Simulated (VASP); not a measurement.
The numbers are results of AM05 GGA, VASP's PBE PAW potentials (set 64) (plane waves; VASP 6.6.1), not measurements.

Input for VASP

### POSCAR
```
HfB2
1
    1.5299854090    -2.6500126870     0.0000000000
    1.5299854090     2.6500126870     0.0000000000
    0.0000000000     0.0000000000     3.3735087968
Hf B
1 2
Direct
  0.0000000000   0.0000000000   1.0000000000
  0.3333330000   0.6666670000   0.5000000000
  0.6666670000   0.3333330000   0.5000000000
```

**KPOINTS**
```
Automatic
0
G
 11 11 9
0 0 0
```

**INCAR**
```
SYSTEM = HfB2
PREC = Accurate
ENCUT = 520
EDIFF = 1E-7
NELM = 100
ALGO = Normal
LREAL = .FALSE.
LASPH = .TRUE.
ISMEAR = 1
SIGMA = 0.1
GGA = AM
LMAXMIX = 6
LWAVE = .FALSE.
LCHARG = .FALSE.
ISIF = 4
IBRION = 2
NSW = 30
EDIFFG = -0.01
```

POTCAR, in this order: Hf_pv B (PBE.64 set). Program: vasp_std.

What VASP printed:

**OSZICAR**
```
       N       E                     dE             d eps       ncg     rms          rms(c)
DAV:   1     0.277559298881E+02    0.27756E+02   -0.84714E+03  1920   0.128E+03
DAV:   2    -0.280470422478E+02   -0.55803E+02   -0.52008E+02  2388   0.244E+02
DAV:   3    -0.296922075414E+02   -0.16452E+01   -0.16211E+01  2532   0.324E+01
DAV:   4    -0.297028843402E+02   -0.10677E-01   -0.10672E-01  2308   0.288E+00
DAV:   5    -0.297029724245E+02   -0.88084E-04   -0.88073E-04  2508   0.216E-01    0.623E+01
DAV:   6    -0.276225833224E+02    0.20804E+01   -0.44348E+00  2264   0.146E+01    0.442E+01
DAV:   7    -0.275875836194E+02    0.35000E-01   -0.18806E+00  2416   0.972E+00    0.103E+01
DAV:   8    -0.274920353459E+02    0.95548E-01   -0.61964E-01  2264   0.573E+00    0.195E+00
DAV:   9    -0.274867100441E+02    0.53253E-02   -0.40506E-02  2212   0.163E+00    0.294E-01
DAV:  10    -0.274865957063E+02    0.11434E-03   -0.11204E-03  2352   0.299E-01    0.371E-01
DAV:  11    -0.274865976273E+02   -0.19210E-05   -0.89804E-05  2332   0.776E-02    0.184E-01
DAV:  12    -0.274865944552E+02    0.31721E-05   -0.76201E-06  2320   0.244E-02    0.210E-02
DAV:  13    -0.274865946383E+02   -0.18304E-06   -0.34914E-07  2360   0.582E-03    0.290E-03
DAV:  14    -0.274865946376E+02    0.72259E-09   -0.61521E-09  1308   0.759E-04
   1 F= -.27486595E+02 E0= -.27486550E+02  d E =-.274866E+02
       N       E                     dE             d eps       ncg     rms          rms(c)
DAV:   1    -0.274882285328E+02   -0.16339E-02   -0.85338E-02  2056   0.258E+00    0.382E-01
DAV:   2    -0.274875235081E+02    0.70502E-03   -0.11243E-03  2320   0.306E-01    0.161E-01
DAV:   3    -0.274872300959E+02    0.29341E-03   -0.30165E-04  2348   0.143E-01    0.481E-02
DAV:   4    -0.274872119826E+02    0.18113E-04   -0.36251E-05  2492   0.501E-02    0.299E-02
DAV:   5    -0.274872116133E+02    0.36927E-06   -0.16833E-06  2240   0.106E-02    0.145E-02
DAV:   6    -0.274872115425E+02    0.70804E-07   -0.10694E-07  1704   0.316E-03
   2 F= -.27487212E+02 E0= -.27487170E+02  d E =-.616905E-03
       N       E                     dE             d eps       ncg     rms          rms(c)
DAV:   1    -0.274872839199E+02   -0.72307E-04   -0.30782E-03  2068   0.491E-01    0.736E-02
DAV:   2    -0.274872582367E+02    0.25683E-04   -0.40558E-05  2316   0.580E-02    0.308E-02
DAV:   3    -0.274872476525E+02    0.10584E-04   -0.10944E-05  2344   0.271E-02    0.900E-03
DAV:   4    -0.274872470268E+02    0.62570E-06   -0.12827E-06  2484   0.947E-03    0.563E-03
DAV:   5    -0.274872470222E+02    0.45911E-08   -0.55210E-08  1208   0.199E-03
   3 F= -.27487247E+02 E0= -.27487203E+02  d E =-.652385E-03
```

**OUTCAR**
```
------------------------ aborting loop because EDIFF is reached ----------------------------------------
  FORCE on cell =-STRESS in cart. coord.  units (eV):
  Direction    XX          YY          ZZ          XY          YZ          ZX
  --------------------------------------------------------------------------------------
  Total        3.1345986      3.1345992      3.1343774      0.0000000      0.0000000      0.0000000
  in kB      183.5884832    183.5885169    183.5755287      0.0000000      0.0000000      0.0000000
  external PRESSURE =     183.5841763 kB  Pullay stress =       0.0000000 kB
  volume of cell :       27.36
      direct lattice vectors                 reciprocal lattice vectors
     1.532561567 -2.654474744 -0.000000000     0.326251167 -0.188361182  0.000000000
     1.532561567  2.654474744 -0.000000000     0.326251167  0.188361182 -0.000000000
    -0.000000000  0.000000000  3.362176910     0.000000000  0.000000000  0.297426348
 POSITION                                       TOTAL-FORCE (eV/Angst)
 -----------------------------------------------------------------------------------
      0.00000      0.00000      0.00000        -0.000000      0.000000      0.000000
      1.53256      0.88483      1.68109         0.000000     -0.000000      0.000000
      1.53256     -0.88483      1.68109        -0.000000     -0.000000     -0.000000
 -----------------------------------------------------------------------------------
    total drift:                               -0.000000     -0.000000      0.000000
  FREE ENERGIE OF THE ION-ELECTRON SYSTEM (eV)
  ---------------------------------------------------
  free  energy   TOTEN  =       -27.4872470222 eV

  energy  without entropy=      -27.4871144759  energy(sigma->0) =      -27.48720284

 reached required accuracy - stopping structural energy minimisation
```
(Selected blocks of OUTCAR.)

CONTCAR:
```
HfB2
   1.00000000000000
     1.5325615673605781   -2.6544747436526790   -0.0000000000000000
     1.5325615673605781    2.6544747436526790   -0.0000000000000000
    -0.0000000000000000    0.0000000000000000    3.3621769099591998
  Hf              B
     1     2
Direct
     0.0000000000000000    0.0000000000000000    0.0000000000000000
     0.3333330000000032    0.6666669999999968    0.5000000000000000
     0.6666669999999968    0.3333330000000032    0.5000000000000000
```

File OUTCAR:
```
 val. band max:        8.0924404867   @ k =   0.0000   0.0000   0.2222

 cond. band min:       8.2194473949   @ k =   0.2727   0.1818   0.0000


 Fermi energy:         8.1995585425

 k-point     1 :       0.0000    0.0000    0.0000
  band No.  band energies     occupation
      1     -22.1040      2.00000
      2     -21.5014      2.00000
      3     -21.5014      2.00000
      4      -5.9667      2.00000
      5       4.9751      2.00000
      6       5.0743      2.00000
      7       5.0744      2.00000
      8       5.5956      2.00000
      9      12.6332      0.00000
     10      12.6332      0.00000
     11      13.4555      0.00000
     12      13.4727      0.00000

 k-point     2 :       0.0909   -0.0000    0.0000
  band No.  band energies     occupation
      1     -22.0898      2.00000
      2     -21.5874      2.00000
      3     -21.5201      2.00000
      4      -5.7715      2.00000
      5       4.5841      2.00000
      6       5.0829      2.00000
      7       5.1618      2.00000
      8       5.3978      2.00000
      9      11.9806      0.00000
     10      12.4927      0.00000
     11      12.5090      0.00000
     12      12.8869      0.00000

 k-point     3 :       0.1818    0.0000    0.0000
  band No.  band energies     occupation
      1     -22.0518      2.00000
      2     -21.8114      2.00000
      3     -21.5698      2.00000
      4      -5.2172      2.00000
      5       3.4478      2.00000
      6       4.9411      2.00000
      7       5.0630      2.00000
      8       5.5698      2.00000
      9      10.7846      0.00000
     10      12.1434      0.00000
     11      12.2228      0.00000
     12      12.9341      0.00000

 k-point     4 :       0.2727    0.0000    0.0000
  band No.  band energies     occupation
      1     -22.0917      2.00000
      2     -22.0016      2.00000
      3     -21.6340      2.00000
      4      -4.3798      2.00000
      5       2.1003      2.00000
      6       4.4518      2.00000
...
```

Unless said otherwise, spin-orbit coupling is left out, though it shifts the bands of the heavy elements here.

The compound is HfB2 in the AlB2 type structure. It is a metal: the space between the printed valence band maximum and conduction band minimum comes from the k-mesh, which misses the band crossings, and isn't a band gap. This cell is one point of a volume scan, at 0.94 of the reference volume. Symmetry was kept, so distortions that lower it aren't found.
